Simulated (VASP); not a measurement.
VASP runs on Mg3Cd (space group P6_3/mmc) share one base input (LDA (Ceperley-Alder, Perdew-Zunger), plane waves, VASP's LDA PAW potentials (set 64)) and change the settings named in each case.

File KPOINTS:
```
Regular mesh
0
gamma
  4 4 5
```

**POSCAR**
```
Mg3Cd
1
    6.3002600000     0.0000000000     0.0000000000
   -3.1501300000     5.4561850000     0.0000000000
    0.0000000000     0.0000000000     4.9469300000
Mg Cd
6 2
Direct
  0.1675300000   0.3350600000   0.7500000000
  0.8324700000   0.6649400000   0.2500000000
  0.8324700000   0.1675300000   0.2500000000
  0.1675300000   0.8324700000   0.7500000000
  0.6649400000   0.8324700000   0.7500000000
  0.3350600000   0.1675300000   0.2500000000
  0.6666670000   0.3333330000   0.7500000000
  0.3333330000   0.6666670000   0.2500000000
```

INCAR:
```
ALGO=Normal
EDIFF=1E-6
ENCUT=300
ISIF=2
ISMEAR=-1
LASPH=.True.
LCHARG=.False.
LMAXMIX=4
LREAL=.False.
LWAVE=.False.
NELM=100
PREC=Accurate
SIGMA=0.136
SYSTEM=Mg3Cd
```

POTCAR, in this order: Mg Cd (LDA.64 set). Program: vasp_std.

```csv
change,E (eV/atom),P (GPa),−TS (eV)
base run,-1.8758,-2.41,-0.1377
"GGA = PS, POTCAR Mg Cd (PBE.64 set)",-1.6903,-0.15,-0.1375
"GGA_COMPAT = .FALSE., LNONCOLLINEAR = .TRUE., LSORBIT = .TRUE., MAGMOM = 0.0 0.0 0.0 0.0 0.0 0.0 0.0 0.0 0.0 0.0 0.0 0.0 0.0 0.0 0.0 0.0 0.0 0.0 0.0 0.0 0.0 0.0 0.0 0.0, program vasp_ncl",-1.8843,-2.45,-0.1377
KPOINTS 3×3×3 Γ-centred mesh,-1.8163,-2.21,-0.2552
```
 Energies of different potentials or functionals have different zeros.

The structure comes from a computed database's Mg3Cd entry (P6_3/mmc); how it stands against other phases isn't given here. The cell was not relaxed at this level. VASP warned that the highest band is occupied, so more bands are needed.
